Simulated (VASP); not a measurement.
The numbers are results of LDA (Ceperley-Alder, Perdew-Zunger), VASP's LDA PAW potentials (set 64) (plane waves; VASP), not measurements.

The input files of a VASP run:

**INCAR**
```
! general
SYSTEM  = HgS
PREC    = Accurate
ENCUT   = 400
LREAL   = .False.
LASPH   = .True.

! electronic loop
EDIFF   = 1E-6
NELM    = 100
ALGO    = Normal
LMAXMIX = 6

! smearing
ISMEAR  = 1
SIGMA   = 0.1

! ions
IBRION  = 2
NSW     = 60
ISIF    = 3
EDIFFG  = -0.01

! output
LWAVE   = .False.
LCHARG  = .False.
```

**POSCAR**
```
HgS
1
    0.0000000000     2.9146088793     2.9146088793
    2.9146088793    -0.0000000000     2.9146088793
    2.9146088793     2.9146088793     0.0000000000
Hg S
1 1
Direct
  0.0000000000   0.0000000000   0.0000000000
  0.2500000000   0.2500000000   0.2500000000
```

File KPOINTS:
```
Automatic mesh
0
Gamma
10 10 10
0 0 0
```

POTCAR, in this order: Hg S (LDA.64 set). Program: vasp_std.

The resulting files:

### OUTCAR
```
 ion  position               nearest neighbor table
   1  0.000  0.000  0.000-   2 2.52   2 2.52   2 2.52   2 2.52
   2  0.250  0.250  0.250-   1 2.52   1 2.52   1 2.52   1 2.52
  LATTYP: Found a face centered cubic cell.
 ALAT       =     5.8292177586
 Subroutine PRICEL returns:
 Original cell was already a primitive cell.
 Subroutine GETGRP returns: Found 24 space group operations
The static configuration has the point symmetry T_d .
The dynamic configuration has the point symmetry T_d .
 Subroutine INISYM returns: Found 24 space group operations
 Subroutine IBZKPT returns following result:
 Found     47 irreducible k-points:

 Following reciprocal coordinates:
            Coordinates               Weight
  0.000000  0.000000  0.000000      1.000000
  0.100000  0.000000  0.000000      8.000000
  0.200000  0.000000  0.000000      8.000000
  0.300000  0.000000  0.000000      8.000000
  0.400000  0.000000  0.000000      8.000000
  0.500000  0.000000  0.000000      4.000000
  0.100000  0.100000  0.000000      6.000000
  0.200000  0.100000  0.000000     24.000000
  0.300000  0.100000  0.000000     24.000000
  0.400000  0.100000  0.000000     24.000000
  0.500000  0.100000  0.000000     24.000000
 -0.400000  0.100000  0.000000     24.000000
 -0.300000  0.100000  0.000000     24.000000
 -0.200000  0.100000  0.000000     24.000000
 -0.100000  0.100000  0.000000     12.000000
  0.200000  0.200000  0.000000      6.000000
  0.300000  0.200000  0.000000     24.000000
  0.400000  0.200000  0.000000     24.000000
  0.500000  0.200000  0.000000     24.000000
 -0.400000  0.200000  0.000000     24.000000
 -0.300000  0.200000  0.000000     24.000000
 -0.200000  0.200000  0.000000     12.000000
  0.300000  0.300000  0.000000      6.000000
  0.400000  0.300000  0.000000     24.000000
  0.500000  0.300000  0.000000     24.000000
 -0.400000  0.300000  0.000000     24.000000
 -0.300000  0.300000  0.000000     12.000000
  0.400000  0.400000  0.000000      6.000000
  0.500000  0.400000  0.000000     24.000000
 -0.400000  0.400000  0.000000     12.000000
  0.500000  0.500000  0.000000      3.000000
  0.300000  0.200000  0.100000     24.000000
  0.400000  0.200000  0.100000     48.000000
  0.500000  0.200000  0.100000     48.000000
 -0.400000  0.200000  0.100000     24.000000
  0.400000  0.300000  0.100000     24.000000
  0.500000  0.300000  0.100000     48.000000
 -0.400000  0.300000  0.100000     48.000000
 -0.300000  0.300000  0.100000     48.000000
 -0.200000  0.300000  0.100000     24.000000
   k-points           NKPTS =     47   k-points in BZ     NKDIM =     47   number of bands    NBANDS=     13
   number of dos      NEDOS =    301   number of ions     NIONS =      2
   total plane-waves  NPLWV =  21952
   dimension x,y,z NGX =    28 NGY =   28 NGZ =   28
   dimension x,y,z NGXF=    56 NGYF=   56 NGZF=   56
   ions per type =               1   1
   PREC   = accura    normal or accurate (medium, high low for compatibility)
   ISTART =      0    job   : 0-new  1-cont  2-samecut
   ICHARG =      2    charge: 1-file 2-atom 10-const
   ISPIN  =      1    spin polarized calculation?
   LNONCOLLINEAR =      F non collinear calculations
   LSORBIT =      F    spin-orbit coupling
   INIWAV =      1    electr: 0-lowe 1-rand  2-diag
   ENCUT  =  400.0 eV  29.40 Ry    5.42 a.u.   6.72  6.72  6.72*2*pi/ulx,y,z
   NELM   =    100;   NELMIN=  2; NELMDL= -5     # of ELM steps
   EDIFF  = 0.1E-05   stopping-criterion for ELM
   LREAL  =      F    real-space projection
   NLSPLINE    = F    spline interpolate recip. space projectors
   LMAXMIX     =    6 max onsite mixed and CHGCAR
...
```

**OSZICAR**
```
       N       E                     dE             d eps       ncg     rms          rms(c)
DAV:   1     0.978447690923E+02    0.97845E+02   -0.76867E+03  1259   0.101E+03
DAV:   2    -0.242000938134E+01   -0.10026E+03   -0.95567E+02  1432   0.266E+02
DAV:   3    -0.637758434290E+01   -0.39576E+01   -0.39444E+01  1437   0.549E+01
DAV:   4    -0.640688514274E+01   -0.29301E-01   -0.29297E-01  1367   0.486E+00
DAV:   5    -0.640730796941E+01   -0.42283E-03   -0.42282E-03  1462   0.573E-01    0.113E+01
DAV:   6    -0.599893792317E+01    0.40837E+00   -0.86572E-01  1820   0.149E+01    0.839E+00
DAV:   7    -0.598303951972E+01    0.15898E-01   -0.16473E-01  1252   0.350E+00    0.351E+00
DAV:   8    -0.597813780968E+01    0.49017E-02   -0.21897E-02  1307   0.217E+00    0.263E-01
DAV:   9    -0.597772291835E+01    0.41489E-03   -0.26602E-03  1412   0.896E-01    0.746E-02
DAV:  10    -0.597770576345E+01    0.17155E-04   -0.18468E-04  1332   0.165E-01    0.612E-02
DAV:  11    -0.597770632530E+01   -0.56184E-06   -0.10509E-05  1477   0.261E-02    0.630E-02
DAV:  12    -0.597770687464E+01   -0.54934E-06   -0.41606E-07   701   0.470E-03
   1 F= -.59777069E+01 E0= -.59777763E+01  d E =-.597771E+01
       N       E                     dE             d eps       ncg     rms          rms(c)
DAV:   1    -0.597886802136E+01   -0.11617E-02   -0.25137E-02  1252   0.211E+00    0.259E-01
DAV:   2    -0.597772963202E+01    0.11384E-02   -0.27381E-03  1312   0.855E-01    0.109E-01
DAV:   3    -0.597761771936E+01    0.11191E-03   -0.34844E-04  1322   0.215E-01    0.107E-01
DAV:   4    -0.597760623559E+01    0.11484E-04   -0.24186E-05  1287   0.557E-02    0.133E-02
DAV:   5    -0.597760442218E+01    0.18134E-05   -0.86525E-06  1187   0.503E-02    0.566E-03
DAV:   6    -0.597760442970E+01   -0.75197E-08   -0.88360E-07   626   0.123E-02
   2 F= -.59776044E+01 E0= -.59776736E+01  d E =0.102445E-03
       N       E                     dE             d eps       ncg     rms          rms(c)
DAV:   1    -0.597820024621E+01   -0.59582E-03   -0.10364E-02  1247   0.136E+00    0.173E-01
DAV:   2    -0.597773662278E+01    0.46362E-03   -0.11185E-03  1312   0.545E-01    0.680E-02
DAV:   3    -0.597769114213E+01    0.45481E-04   -0.14528E-04  1317   0.139E-01    0.635E-02
DAV:   4    -0.597768700047E+01    0.41417E-05   -0.95951E-06  1297   0.365E-02    0.735E-03
DAV:   5    -0.597768628723E+01    0.71324E-06   -0.34556E-06  1012   0.317E-02
   3 F= -.59776863E+01 E0= -.59777556E+01  d E =0.205874E-04
       N       E                     dE             d eps       ncg     rms          rms(c)
DAV:   1    -0.597771869858E+01   -0.31698E-04   -0.49422E-04  1257   0.300E-01    0.364E-02
DAV:   2    -0.597769769154E+01    0.21007E-04   -0.49636E-05  1327   0.115E-01    0.141E-02
DAV:   3    -0.597769559404E+01    0.20975E-05   -0.66351E-06  1242   0.299E-02    0.136E-02
DAV:   4    -0.597769541200E+01    0.18204E-06   -0.42955E-07   616   0.789E-03
   4 F= -.59776954E+01 E0= -.59777648E+01  d E =0.114626E-04
       N       E                     dE             d eps       ncg     rms          rms(c)
DAV:   1    -0.597771826070E+01   -0.22667E-04   -0.34516E-04  1262   0.248E-01    0.313E-02
DAV:   2    -0.597770251780E+01    0.15743E-04   -0.37490E-05  1327   0.998E-02    0.127E-02
DAV:   3    -0.597770096429E+01    0.15535E-05   -0.48624E-06  1072   0.255E-02    0.123E-02
DAV:   4    -0.597770082391E+01    0.14038E-06   -0.40684E-07   611   0.751E-03
   5 F= -.59777008E+01 E0= -.59777702E+01  d E =0.605073E-05
```

**OUTCAR**
```
------------------------ aborting loop because EDIFF is reached ----------------------------------------
  FORCE on cell =-STRESS in cart. coord.  units (eV):
  Direction    XX          YY          ZZ          XY          YZ          ZX
  --------------------------------------------------------------------------------------
  Total       -0.0183152     -0.0183152     -0.0183152      0.0000000      0.0000000     -0.0000000
  in kB       -0.5923913     -0.5923913     -0.5923913      0.0000000      0.0000000     -0.0000000
  external PRESSURE =      -0.5923913 kB  Pullay stress =       0.0000000 kB
  volume of cell :       49.54
      direct lattice vectors                 reciprocal lattice vectors
    -0.000000000  2.914929213  2.914929213    -0.171530752  0.171530752  0.171530752
     2.914929213  0.000000000  2.914929213     0.171530752 -0.171530752  0.171530752
     2.914929213  2.914929213  0.000000000     0.171530752  0.171530752 -0.171530752
  FREE ENERGIE OF THE ION-ELECTRON SYSTEM (eV)
  ---------------------------------------------------
  free  energy   TOTEN  =        -5.9777008239 eV

  energy  without entropy=       -5.9779089653  energy(sigma->0) =       -5.97777020

 reached required accuracy - stopping structural energy minimisation
```
(Selected blocks of OUTCAR.)

### CONTCAR
```
HgS
   1.00000000000000
    -0.0000000000000000    2.9149292130172073    2.9149292130172073
     2.9149292130172073    0.0000000000000000    2.9149292130172073
     2.9149292130172073    2.9149292130172073    0.0000000000000000
  Hg              S
     1     1
Direct
     0.0000000000000000    0.0000000000000000    0.0000000000000000
     0.2500000000000000    0.2500000000000000    0.2500000000000000
```

The compound is HgS in the zinc blende structure, metacinnabar; cinnabar is the stable form. This run relaxes it. Symmetry was kept, so distortions that lower it aren't found. The start is the result of an earlier pass.
